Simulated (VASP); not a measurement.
All values below come from LDA (Ceperley-Alder, Perdew-Zunger), VASP's LDA PAW potentials (set 64) (plane waves; VASP 6.6.1).

VASP input:

### POSCAR
```
Cr
1.0
  2.7889482241   0.0000000000   0.0000000000
  0.0000000000   2.7889482241   0.0000000000
  0.0000000000   0.0000000000   2.7889482241
Cr
2
Direct
  0.0000000000   0.0000000000   0.0000000000
  0.5000000000   0.5000000000   0.5000000000
```

File KPOINTS:
```
k-points along high-symmetry lines
15
Line-mode
Reciprocal
  0.000000   0.000000   0.000000 ! GAMMA
  0.000000   0.500000   0.000000 ! X

  0.000000   0.500000   0.000000 ! X
  0.500000   0.500000   0.000000 ! M

  0.500000   0.500000   0.000000 ! M
  0.000000   0.000000   0.000000 ! GAMMA

  0.000000   0.000000   0.000000 ! GAMMA
  0.500000   0.500000   0.500000 ! R

  0.500000   0.500000   0.500000 ! R
  0.000000   0.500000   0.000000 ! X

  0.500000   0.500000   0.500000 ! R
  0.500000   0.500000   0.000000 ! M
```

INCAR:
```
! general
SYSTEM  = Cr
PREC    = Accurate
ENCUT   = 520   ! plane-wave cut-off (eV)
LREAL   = .FALSE.   ! projection in real space or not
LASPH   = .TRUE.
ICHARG  = 11   ! fixed density

! electronic loop
EDIFF   = 1E-7   ! SCF stop (eV)
NELM    = 100
ALGO    = Normal
LMAXMIX = 4

! smearing
ISMEAR  = 0
SIGMA   = 0.05   ! width (eV)

! output
LWAVE   = .FALSE.
LCHARG  = .FALSE.
LORBIT  = 11
```

POTCAR, in this order: Cr_pv (LDA.64 set). Program: vasp_std. Read from the step before: CHGCAR.

Output

OSZICAR:
```
       N       E                     dE             d eps       ncg     rms          rms(c)
DAV:   1     0.224809921107E+03    0.22481E+03   -0.14555E+04  2880   0.190E+03
DAV:   2    -0.134561352605E+02   -0.23827E+03   -0.23603E+03  3064   0.497E+02
DAV:   3    -0.214033467937E+02   -0.79472E+01   -0.78134E+01  3816   0.101E+02
DAV:   4    -0.215386704832E+02   -0.13532E+00   -0.13529E+00  3888   0.123E+01
DAV:   5    -0.215427254389E+02   -0.40550E-02   -0.40549E-02  4344   0.131E+00
DAV:   6    -0.215428074423E+02   -0.82003E-04   -0.82005E-04  3784   0.110E-01
DAV:   7    -0.215428083545E+02   -0.91215E-06   -0.91166E-06  3320   0.124E-02
DAV:   8    -0.215428083699E+02   -0.15367E-07   -0.15381E-07  2048   0.160E-03
   1 F= -.21542808E+02 E0= -.21542099E+02  d E =-.141798E-02
```

OUTCAR:
```
 val. band max:       11.7554500203   @ k =   0.2143   0.2143   0.0000

 cond. band min:      11.7742972485   @ k =   0.1429   0.5000   0.0000



 k-point     1 :       0.0000    0.0000    0.0000
  band No.  band energies     occupation
      1     -31.3073      2.00000
      2     -31.3073      2.00000
      3     -31.3073      2.00000
      4     -30.5268      2.00000
      5     -30.5268      2.00000
      6     -30.5268      2.00000
      7       3.7210      2.00000
      8       6.9614      2.00000
      9       6.9614      2.00000
     10      10.7141      2.00000
     11      10.7141      2.00000
     12      10.7141      2.00000
     13      12.8901      0.00000
     14      12.8901      0.00000
     15      14.4132      0.00000
     16      14.4132      0.00000

 k-point     2 :       0.0000    0.0357    0.0000
  band No.  band energies     occupation
      1     -31.3077      2.00000
      2     -31.3047      2.00000
      3     -31.3047      2.00000
      4     -30.5322      2.00000
      5     -30.5291      2.00000
      6     -30.5291      2.00000
      7       3.7510      2.00000
      8       6.9769      2.00000
      9       6.9803      2.00000
     10      10.7126      2.00000
     11      10.7126      2.00000
     12      10.7245      2.00000
     13      12.8679      0.00000
     14      12.8985      0.00000
     15      14.3714      0.00000
     16      14.3714      0.00000

 k-point     3 :       0.0000    0.0714    0.0000
  band No.  band energies     occupation
      1     -31.3085      2.00000
      2     -31.2970      2.00000
      3     -31.2970      2.00000
      4     -30.5482      2.00000
      5     -30.5360      2.00000
      6     -30.5360      2.00000
      7       3.8405      2.00000
      8       7.0234      2.00000
      9       7.0363      2.00000
     10      10.7084      2.00000
     11      10.7084      2.00000
     12      10.7555      2.00000
     13      12.8017      0.00000
     14      12.9236      0.00000
...
```

The density is held fixed in this step, so its total energy and stress have no physical meaning.

The system is bcc Cr in the two-atom cubic cell that could hold antiferromagnetic order, run here without magnetism. It is a metal: band 13 is filled at some k-points and empty at others, so the "val. band max" and "cond. band min" lines only give the levels next to the Fermi level on this path, not a band gap. It was relaxed first, which changed the volume by -9 %. The run is not spin-polarised, so no magnetic state was tried.
